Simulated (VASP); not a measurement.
Method: vdW-DF2, VASP's PBE PAW potentials (set 64) (plane waves; VASP).

The input files of a VASP run:

**INCAR**
```
GGA = ML
ISIF = 2
ISMEAR = -5
LORBIT = 11
SYSTEM = IrO2
ENCUT = 520   # plane-wave cut-off (eV)
LUSE_VDW = .TRUE.
PREC = Accurate
ZAB_VDW = -1.8867
LCHARG = .TRUE.
NELM = 100   # most electronic steps
LWAVE = .FALSE.
LEFG = .TRUE.
ALGO = Normal   # blocked Davidson
NEDOS = 601   # DOS grid
AGGAC = 0.0
EDIFF = 1E-7   # SCF stop (eV)
LREAL = .FALSE.   # projection in real space or not
LASPH = .TRUE.   # aspherical one-centre terms
LMAXMIX = 6   # l cut-off of mixed one-centre charges
```

File KPOINTS:
```
K-points
0
Gamma
  8 8 11
0 0 0
```

POSCAR:
```
IrO2
4.6326970
  1.0000001045   0.0000000000   0.0000000000
  0.0000000000   1.0000001045   0.0000000000
  0.0000000000   0.0000000000   0.7044135467
Ir O
2 4
Cart
  0.0000000000   0.0000000000   0.0000000000
  0.5000000522   0.5000000522   0.3522067733
  0.3081221871   0.3081221871   0.0000000000
  0.8081222393   0.1918778652   0.3522067733
  0.1918778652   0.8081222393   0.3522067733
  0.6918779174   0.6918779174   0.0000000000
```

POTCAR, in this order: Ir O (PBE.64 set). Program: vasp_std.

The run wrote:

### OSZICAR
```
       N       E                     dE             d eps       ncg     rms          rms(c)
DAV:   1     0.486830026618E+03    0.48683E+03   -0.21464E+04  4508   0.165E+03
DAV:   2     0.250606260499E+02   -0.46177E+03   -0.45256E+03  4620   0.473E+02
DAV:   3    -0.371098585494E+02   -0.62170E+02   -0.60764E+02  6808   0.163E+02
DAV:   4    -0.397752377972E+02   -0.26654E+01   -0.26216E+01  5465   0.322E+01
DAV:   5    -0.398695489642E+02   -0.94311E-01   -0.93753E-01  6398   0.650E+00    0.415E+01
DAV:   6    -0.303907676008E+02    0.94788E+01   -0.84424E+01  6724   0.740E+01    0.217E+01
DAV:   7    -0.287597920524E+02    0.16310E+01   -0.11981E+01  6832   0.399E+01    0.123E+01
DAV:   8    -0.286817195929E+02    0.78072E-01   -0.12202E+00  7146   0.121E+01    0.254E+00
DAV:   9    -0.286760486720E+02    0.56709E-02   -0.41885E-02  5652   0.194E+00    0.993E-01
DAV:  10    -0.286702306801E+02    0.58180E-02   -0.20895E-02  6936   0.180E+00    0.177E-01
DAV:  11    -0.286699457974E+02    0.28488E-03   -0.25264E-03  5594   0.360E-01    0.427E-02
DAV:  12    -0.286699636540E+02   -0.17857E-04   -0.10501E-04  5883   0.134E-01    0.366E-02
DAV:  13    -0.286699593623E+02    0.42917E-05   -0.34727E-05  6355   0.630E-02    0.659E-03
DAV:  14    -0.286699583256E+02    0.10367E-05   -0.17792E-06  7331   0.119E-02    0.175E-03
DAV:  15    -0.286699582782E+02    0.47385E-07   -0.86665E-08  3401   0.362E-03
   1 F= -.28669958E+02 E0= -.28669958E+02  d E =0.000000E+00
```

### OUTCAR
```
------------------------ aborting loop because EDIFF is reached ----------------------------------------
  FORCE on cell =-STRESS in cart. coord.  units (eV):
  Direction    XX          YY          ZZ          XY          YZ          ZX
  --------------------------------------------------------------------------------------
  Total        0.0329947      0.0329947     -0.0256991      0.0000000      0.0000000      0.0000000
  in kB        0.7547892      0.7547892     -0.5878940      0.0000000      0.0000000      0.0000000
  external PRESSURE =       0.3072281 kB  Pullay stress =       0.0000000 kB
  volume of cell :       70.04
      direct lattice vectors                 reciprocal lattice vectors
     4.632697484  0.000000000  0.000000000     0.215856961  0.000000000  0.000000000
     0.000000000  4.632697484  0.000000000     0.000000000  0.215856961  0.000000000
     0.000000000  0.000000000  3.263334524     0.000000000  0.000000000  0.306435026
  FREE ENERGIE OF THE ION-ELECTRON SYSTEM (eV)
  ---------------------------------------------------
  free  energy   TOTEN  =       -28.6699582782 eV

  energy  without entropy=      -28.6699582782  energy(sigma->0) =      -28.66995828

 total charge

# of ion       s       p       d       tot
------------------------------------------
    1        0.554   0.672   6.725   7.951
    2        0.554   0.672   6.725   7.951
    3        1.555   3.429   0.000   4.984
    4        1.555   3.429   0.000   4.984
    5        1.555   3.429   0.000   4.984
    6        1.555   3.429   0.000   4.984
--------------------------------------------------
tot          7.327  15.060  13.450  35.837

 Electric field gradients after diagonalization (V/A^2)
 (convention: |V_zz| > |V_xx| > |V_yy|)
----------------------------------------------------------------------
 ion       V_xx      V_yy      V_zz     asymmetry (V_yy - V_xx)/ V_zz
----------------------------------------------------------------------
   1    -149.219    -4.016   153.235       0.948
   2    -149.219    -4.016   153.235       0.948
   3      57.808    42.450  -100.259       0.153
   4      57.808    42.450  -100.259       0.153
   5      57.808    42.450  -100.259       0.153
   6      57.808    42.450  -100.259       0.153
```
(Selected blocks of OUTCAR.)

For a metal the tetrahedron method with Blöchl corrections gives inexact stress and forces.

The compound is IrO2 in the rutile structure. It was relaxed first, which changed the volume by +10 %.
